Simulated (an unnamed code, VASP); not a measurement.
# SnO2 in two plane-wave programs, part 2 of 3

Wanted: the spread between two codes on one cell, functional and k mesh. The cell is taken from a series of runs on this material, whose earlier steps may have relaxed, scaled, displaced or heated it; both programs get it as it stands.

VASP 6.6.1 and the unnamed code.

So far: The structure; the unnamed code: zone-centre phonons, PBE, pair 1; VASP: zone-centre phonons, PBE, pair 1.

## (3) VASP: zone-centre phonons, PBE, pair 1 (continued)

Level of this step: PBE; plane waves and PAW (Sn_d, O) (VASP).

Numbers of over 12 decimals in the logs are rounded to 6 here.

OUTCAR, selected parts (step 3):

```text
ion  position               nearest neighbor table
   1  0.000  0.000  0.353-   3 2.09   2 2.09   3 2.09   2 2.09   3 2.09   2 2.09
   2  0.333  0.667  0.391-   1 2.09   1 2.09   1 2.09
   3  0.667  0.333  0.316-   1 2.09   1 2.09   1 2.09

  LATTYP: Found a hexagonal cell.
 ALAT       =     3.1304587009
 C/A-ratio  =     9.0427642415

 Subroutine GETGRP returns: Found 12 space group operations
 (whereof  6 operations were pure point group operations)

The static configuration has the point symmetry C_3v.
 The point group associated with its full space group is D_3d.

 Found     12 irreducible k-points:

   k-points           NKPTS =     12   k-points in BZ     NKDIM =     12   number of bands    NBANDS=     19

   dimension x,y,z NGX =    28 NGY =   28 NGZ =  240
   dimension x,y,z NGXF=    56 NGYF=   56 NGZF=  480

   ENCUT  =  600.0 eV  44.10 Ry    6.64 a.u.   6.25  6.25 56.54*2*pi/ulx,y,z

   NELECT =      26.0000    total number of electrons

 k-points in reciprocal lattice and weights: Automatic mesh
   0.00000000  0.00000000  0.00000000       0.012
   0.11111111 -0.00000000  0.00000000       0.074
   0.22222222  0.00000000  0.00000000       0.074
   0.33333333  0.00000000  0.00000000       0.074
   0.44444444  0.00000000  0.00000000       0.074
   0.11111111  0.11111111  0.00000000       0.074
   0.22222222  0.11111111  0.00000000       0.148
   0.33333333  0.11111111  0.00000000       0.148
   0.44444444  0.11111111  0.00000000       0.074
   0.22222222  0.22222222  0.00000000       0.074
   0.33333333  0.22222222  0.00000000       0.148
   0.33333333  0.33333333  0.00000000       0.025

 average (electrostatic) potential at core
       1-111.4373       2 -79.8213       3 -79.8213

  Total        3.1424277      3.1424277      0.0527211     -0.0000000     -0.0000000     -0.0000000
  in kB       20.9565651     20.9565651      0.3515922     -0.0000000     -0.0000000     -0.0000000
  external PRESSURE =      14.0882408 kB  Pullay stress =       0.0000000 kB

  energy-cutoff  :      600.00
  volume of cell :      240.25
      direct lattice vectors                 reciprocal lattice vectors
     3.130458701  0.000000000  0.000000000     0.319442004  0.184429927  0.000000000
    -1.565229350  2.711056760  0.000000000     0.000000000  0.368859854  0.000000000
     0.000000000  0.000000000 28.308000000     0.000000000  0.000000000  0.035325703

 POSITION                                       TOTAL-FORCE (eV/Angst)
 -----------------------------------------------------------------------------------
      0.00000      0.00000     10.00000        -0.000000      0.000000     -0.000000
     -0.00000      1.80737     11.05587        -0.000000     -0.000000      0.065493
      1.56523      0.90369      8.94413         0.000000      0.000000     -0.065493
 -----------------------------------------------------------------------------------
    total drift:                               -0.000000      0.000000      0.000003

 Eigenvectors and eigenvalues of the dynamical matrix
 ----------------------------------------------------

   1 f  =   16.848675 THz   105.863347 2PiTHz  562.011303 cm-1    69.680489 meV
             X         Y         Z           dx          dy          dz
      0.000000  0.000000 10.000000     0.000000   -0.000000   -0.460771
     -0.000000  1.807371 11.055868     0.000000   -0.000000    0.627571
      1.565229  0.903686  8.944132    -0.000000   -0.000000    0.627571

   2 f  =   15.002566 THz    94.263902 2PiTHz  500.431734 cm-1    62.045599 meV
             X         Y         Z           dx          dy          dz
      0.000000  0.000000 10.000000     0.000000    0.000000    0.000000
     -0.000000  1.807371 11.055868     0.000000   -0.000000    0.707107
      1.565229  0.903686  8.944132    -0.000000   -0.000000   -0.707107

   3 f  =   13.211901 THz    83.012824 2PiTHz  440.701590 cm-1    54.640009 meV
             X         Y         Z           dx          dy          dz
      0.000000  0.000000 10.000000     0.000000   -0.000000    0.000000
     -0.000000  1.807371 11.055868     0.383594   -0.594017   -0.000000
      1.565229  0.903686  8.944132    -0.383594    0.594017   -0.000000

   4 f  =   13.211901 THz    83.012824 2PiTHz  440.701590 cm-1    54.640009 meV
             X         Y         Z           dx          dy          dz
      0.000000  0.000000 10.000000    -0.000000   -0.000000   -0.000000
     -0.000000  1.807371 11.055868     0.594017    0.383594   -0.000000
      1.565229  0.903686  8.944132    -0.594017   -0.383594    0.000000

   5 f  =   12.477582 THz    78.398963 2PiTHz  416.207349 cm-1    51.603111 meV
             X         Y         Z           dx          dy          dz
      0.000000  0.000000 10.000000    -0.249778    0.386789   -0.000000
     -0.000000  1.807371 11.055868     0.340519   -0.527304    0.000000
      1.565229  0.903686  8.944132     0.340519   -0.527304    0.000000

   6 f  =   12.477582 THz    78.398963 2PiTHz  416.207349 cm-1    51.603111 meV
             X         Y         Z           dx          dy          dz
      0.000000  0.000000 10.000000    -0.386789   -0.249778    0.000000
     -0.000000  1.807371 11.055868     0.527304    0.340519    0.000000
      1.565229  0.903686  8.944132     0.527304    0.340519   -0.000000

   7 f/i=    0.000377 THz     0.002367 2PiTHz    0.012564 cm-1     0.001558 meV
             X         Y         Z           dx          dy          dz
      0.000000  0.000000 10.000000    -0.000000   -0.000000    0.887519
     -0.000000  1.807371 11.055868    -0.000000   -0.000000    0.325814
      1.565229  0.903686  8.944132    -0.000000   -0.000000    0.325814

   8 f/i=    0.005091 THz     0.031988 2PiTHz    0.169817 cm-1     0.021055 meV
             X         Y         Z           dx          dy          dz
      0.000000  0.000000 10.000000    -0.806339    0.371244    0.000000
     -0.000000  1.807371 11.055868    -0.295734    0.136158    0.000000
      1.565229  0.903686  8.944132    -0.295734    0.136158    0.000000

   9 f/i=    0.005091 THz     0.031988 2PiTHz    0.169817 cm-1     0.021055 meV
             X         Y         Z           dx          dy          dz
      0.000000  0.000000 10.000000     0.371244    0.806339    0.000000
     -0.000000  1.807371 11.055868     0.136158    0.295734    0.000000
      1.565229  0.903686  8.944132     0.136158    0.295734    0.000000

 ELASTIC MODULI CONTR FROM IONIC RELAXATION (kBar)
 Direction    XX          YY          ZZ          XY          YZ          ZX
 --------------------------------------------------------------------------------
 XX        -116.5683   -103.0550   -154.5793      0.0000     34.8538     -0.0000
 YY        -103.0550   -116.5683   -154.5793      0.0000    -34.8538      0.0000
 ZZ        -154.5793   -154.5793   -217.5977      0.0000     -0.0000     -0.0000
 XY           0.0000      0.0000      0.0000     -6.7566      0.0000     32.7743
 YZ          34.8538    -34.8538     -0.0000      0.0000   -179.7917      0.0000
 ZX          -0.0000      0.0000     -0.0000     32.7743      0.0000   -158.9781
 --------------------------------------------------------------------------------
```

## (4) Comparison

Known differences besides the potentials themselves: fixed occupations in the unnamed code, narrow Gaussian smearing in VASP; the unnamed code cuts the interaction across the vacuum, VASP repeats the sheet without a dipole correction; the cutoff is 420 eV in the unnamed code and 600 eV in VASP. Total energies have different zeros and are not compared.

Compared:

```csv
quantity,unnamed code,VASP,difference
optical mode 1 to 2 (cm⁻¹),411.5,416.2,-1.13 %
optical mode 3 to 4 (cm⁻¹),436.9,440.7,-0.87 %
optical mode 5 (cm⁻¹),500.8,500.4,+0.07 %
optical mode 6 (cm⁻¹),564.3,562.0,+0.40 %
```

Modes are paired by rising frequency, not by their patterns, so a pair may set unlike modes beside each other; they are those without the splitting of longitudinal modes. Where the cell holds vacuum, a pressure given here is an average over it and none of the material.

## (5) VASP: zone-centre phonons, PBE, pair 2

Second derivatives magnify differences that forces hide, and they need a tight electronic threshold.

Contents of INCAR:

```
SYSTEM = SnO2
PREC = Accurate
ENCUT = 600
EDIFF = 1E-08
NELM = 120
ISMEAR = 0
SIGMA = 0.01
LREAL = .FALSE.
ALGO = Normal
GGA = PE
NBANDS = 19
LORBIT = 11
LWAVE = .FALSE.
LCHARG = .FALSE.
ISIF = 2
IBRION = 8
LASPH = .TRUE.
GGA_COMPAT = .FALSE.
EFERMI = MIDGAP
NELMDL = -8
KPAR = 2
```

Contents of POSCAR:

```
SnO2
1.0
    3.1304587010      0.0000000000      0.0000000000
   -1.5652293505      2.7949038768      0.0000000000
    0.0000000000      0.0000000000     28.3080000000
Sn O
1 2
Direct
    0.0000000000      0.0000000000      0.3532570298
    0.3328217846      0.6656435693      0.3897795807
    0.6671782154      0.3343564307      0.3167344789
```

Contents of KPOINTS:

```
Automatic mesh
0
Gamma
9 9 1
0 0 0
```

Potentials, in the order of the species: Sn_d and O (PBE family, release 64).

The run is started by

```bash
mpirun -np 2 vasp_std
```

The log of the run:

```text
[... set-up lines as in an earlier step ...]
 entering main loop
       N       E                     dE             d eps       ncg     rms          rms(c)
DAV:   1     0.257957352498E+03    0.25796E+03   -0.12257E+04  1062   0.124E+03
DAV:   2     0.186715977997E+02   -0.23929E+03   -0.23011E+03  1284   0.286E+02
DAV:   3    -0.201646457959E+02   -0.38836E+02   -0.38259E+02  1286   0.136E+02
DAV:   4    -0.210955763754E+02   -0.93093E+00   -0.93040E+00  1306   0.253E+01
[...]
DAV:  25    -0.181472472225E+02   -0.13258E-06   -0.81125E-10   998   0.158E-04    0.177E-05
DAV:  26    -0.181472472533E+02   -0.30730E-07    0.46611E-12  1072   0.854E-05    0.116E-05
DAV:  27    -0.181472472602E+02   -0.69022E-08    0.88988E-11   976   0.756E-05
   1 F= -.18147247E+02 E0= -.18147247E+02  d E =0.000000E+00
 Linear response reoptimize wavefunctions to high precision
DAV:   1    -0.181472472664E+02   -0.61864E-08    0.92950E-11   936   0.478E-05
DAV:   2    -0.181472472663E+02    0.40018E-10    0.10688E-10  1037   0.163E-05
 Linear response DOF=           6
 Linear response progress:
[...]
RMM:  12    -0.359281828788E+00   -0.12979E-06   -0.24615E-08  2002   0.806E-05    0.451E-06
RMM:  13    -0.359281801094E+00    0.27694E-07    0.76232E-08  1968   0.676E-05    0.275E-06
RMM:  14    -0.359281802678E+00   -0.15835E-08    0.55874E-08  2002   0.570E-05    0.214E-06
 first order change of Fermi-energy  -0.57660E-01
 force on displaced ion       2 direction 2 :  -0.000  -8.918   0.540
 Linear response progress:
  Degree of freedom:   6/  6
       N       E                     dE             d eps       ncg     rms          rms(c)
RMM:   1    -0.410865863013E+00   -0.41087E+00    0.21466E-01  2005   0.424E+00
RMM:   2    -0.397766801338E+00    0.13099E-01   -0.13931E-02  1696   0.101E+00    0.196E-01
RMM:   3    -0.398620359139E+00   -0.85356E-03   -0.22987E-03  1833   0.323E-01    0.829E-02
RMM:   4    -0.399271335693E+00   -0.65098E-03   -0.34465E-04  1827   0.131E-01    0.392E-02
[...]
RMM:  19    -0.399412600697E+00    0.36719E-07    0.15751E-08  1978   0.924E-05    0.164E-06
RMM:  20    -0.399412577236E+00    0.23461E-07    0.21513E-08  1992   0.770E-05    0.115E-06
RMM:  21    -0.399412574774E+00    0.24616E-08    0.28172E-08  1994   0.710E-05    0.700E-07
 first order change of Fermi-energy  -0.19267E+01
 force on displaced ion       2 direction 3 :  -0.000   0.535 -13.827
 Linear response finished
```

Parts of OUTCAR (step 5):

```text
  Total        2.4813597      0.7985617      0.0375379      0.0000000     -0.0125535      0.0000000
  in kB       16.0515238      5.1657695      0.2428267      0.0000000     -0.0812068      0.0000000
  external PRESSURE =       7.1533733 kB  Pullay stress =       0.0000000 kB

 POSITION                                       TOTAL-FORCE (eV/Angst)
 -----------------------------------------------------------------------------------
      0.00000      0.00000     10.00000         0.000000      0.000000     -0.000000
     -0.00000      1.86041     11.03388         0.000000     -0.006137      0.059665
      1.56523      0.93449      8.96612         0.000000      0.006137     -0.059665
 -----------------------------------------------------------------------------------
    total drift:                               -0.000000     -0.000001      0.000055

[... 2 further parts left out ...]
```

## (6) the unnamed code: zone-centre phonons, PBE, pair 2

The same cell, functional and mesh now go to the unnamed code, which takes its cutoff from its data sets.

The cell is taken from a series of runs on this material, whose earlier steps may have relaxed, scaled, displaced or heated it; both programs get it as it stands.

Contents of input.yaml:

```yaml
crystal:
  lattice:
    - [3.130458701, 0.0, 0.0]
    - [-1.5652293505, 2.7949038768, 0.0]
    - [0.0, 0.0, 28.308]
  atoms:
    - { symbol: Sn, position: [0.0, 0.0, 0.3532570298] }
    - { symbol: O, position: [0.3328217847, 0.6656435693, 0.3897795807] }
    - { symbol: O, position: [0.6671782153, 0.3343564307, 0.3167344789] }
  periodic: [true, true, false]
kpoints:
  mp_grid: { grid: [9, 9, 1] }
hamiltonian:
  xc: pbe
  pseudopotentials: { kind: paw, paw: { folder: soft_1 } }
scf:
  occupations: { method: fixed }
output:
  eigenvalues: true
phonons:
  method: dfpt
```

The run is started by

```bash
dft run input.yaml --threads 4 --pin off --max-ram 16384MiB --backend cpu --events-out ev --progress --plain --runs-dir out
```

The log of the run:

```text
[...]
Crystal: 3 atoms, lattice volume = 247.676 Å³
Basis set: ecut = 420 eV, 4835 PW (Γ), exchange–correlation on 48×48×384 points (8 copies of the dense FFT grid, shifted against one another)
Bands: 17, of which v1, the nominal top of the filled ones, is band 13 counted from 1 (12 counted from 0)
Symmetry: 4 space group operations
[...]
k-point 2: bands = [... 9 lower, -10.2696, -9.7348, -8.7902, -8.6677, -3.8946, -1.1401, 0.3890, 0.7698]
  k-point 24: bands = [... 9 lower, -11.3880, -10.0423, -9.0201, -8.4917, -2.5545, 0.4579, 0.5164, 2.5834]
[...]
ASR residual: 9.800e-5 → 0.000e0 eV/Å²; symmetrization residual: 7.230e-6 eV/Å²
[...]
ASR residual per site (eV/Å²): 9.80e-5 8.19e-5 8.02e-5
  Γ frequencies (cm⁻¹): 0.00 0.00 0.00 380.23 410.97 425.55 440.47 488.20 546.00
[...]
[key lines of the parts left out:]
SCF converged after 10 iterations
Free energy (F): -7158.579711 eV
Fermi energy:    -8.462715 eV
```

It took 27 s on 4 threads of Arm Neoverse V2, shared host; peak memory 0.79 GiB.

## (7) Differences

Both answers:

```csv
quantity,unnamed code,VASP,difference
optical mode 1 (cm⁻¹),380.2,385.3,-1.32 %
optical mode 2 (cm⁻¹),411.0,415.7,-1.14 %
optical mode 3 (cm⁻¹),425.6,429.1,-0.83 %
optical mode 4 (cm⁻¹),440.5,443.7,-0.74 %
optical mode 5 (cm⁻¹),488.2,488.8,-0.13 %
optical mode 6 (cm⁻¹),546.0,543.9,+0.39 %
```

Modes are paired by rising frequency, not by their patterns, so a pair may set unlike modes beside each other; they are those without the splitting of longitudinal modes. Where the cell holds vacuum, a pressure given here is an average over it and none of the material.

[end of part 2 of 3]

[Lines on the potential files, build, host, timing and source positions are cut from VASP's logs without a mark.]

[Logs are printed without paths, hosts, clocks, repeated set-up lines and the standing remarks that a program may print on its own settings, such as how far it seeks lower states.]

[Hosts, paths, dates, database ids (printed as entryN), source tags and the programs' standing remarks are cut or masked in the printed files.]

[VASP runs that did not converge can be left out without a line of their own.]
